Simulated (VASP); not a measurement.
A VASP calculation is set up with these files.

**INCAR**
```
SYSTEM=MnAs
PREC=Accurate; ENCUT=500; LREAL=F
LASPH=T
EDIFF=1E-6; NELM=100; ALGO=Normal
LMAXMIX=4
ISMEAR=1; SIGMA=0.1
GGA=PE
MAGMOM=2*2.9 2*-0.1
ISPIN=2
IBRION=2; NSW=40; ISIF=3
EDIFFG=-0.02; PSTRESS=200
LWAVE=F; LCHARG=F; LORBIT=10
```

### KPOINTS
```
Automatic mesh
0
Gamma
10 10 6
0 0 0
```

POSCAR:
```
MnAs
1
    1.7675146434    -3.0614246526     0.0000000000
    1.7675146434     3.0614246526     0.0000000000
    0.0000000000     0.0000000000     5.3248577833
Mn As
2 2
Direct
  0.0000000000   0.0000000000   0.5000000000
  0.0000000000   0.0000000000   0.0000000000
  0.3333330000   0.6666670000   0.2500000000
  0.6666670000   0.3333330000   0.7500000000
```

POTCAR, in this order: Mn_pv As (PBE.64 set). Program: vasp_std.

### Question
Translate this PBE calculation to the unnamed code.

### Answer
One equivalent input (not run):
Unnamed-code input:
```yaml
crystal:
  lattice:
    - [1.7675146, -3.0614247, 0.0000000]
    - [1.7675146, 3.0614247, 0.0000000]
    - [0.0000000, 0.0000000, 5.3248578]
  atoms:
    - { symbol: Mn, position: [0.0000000, 0.0000000, 0.5000000], spin: 2.9 }
    - { symbol: Mn, position: [0.0000000, 0.0000000, 0.0000000], spin: 2.9 }
    - { symbol: As, position: [0.3333330, 0.6666670, 0.2500000], spin: -0.1 }
    - { symbol: As, position: [0.6666670, 0.3333330, 0.7500000], spin: -0.1 }
kpoints:
  mp_grid: { grid: [10, 10, 6] }
hamiltonian:
  xc: pbe
  pseudopotentials: { kind: paw }
magnetization: { spin_polarized: true }
scf:
  occupations: { method: methfessel_paxton, width: 0.1 }
  max_iter: 100
relax:
  max_steps: 40
  f_tol: 0.02
  cell: { p_target: 20 }
output: { forces: true, stress: true, eigenvalues: true }
```
What does not carry over: each code has its own PAW files, so the cut-off isn't converted (ENCUT is set for VASP's; basis.ecutwfc is left out, and the unnamed code then takes the one that its files recommend); the unnamed code stops its SCF on the density residual and VASP on the energy change (EDIFF).

The compound is MnAs in the NiAs type structure. This run relaxes it under an external pressure of 20 GPa. Symmetry was kept, so distortions that lower it aren't found.
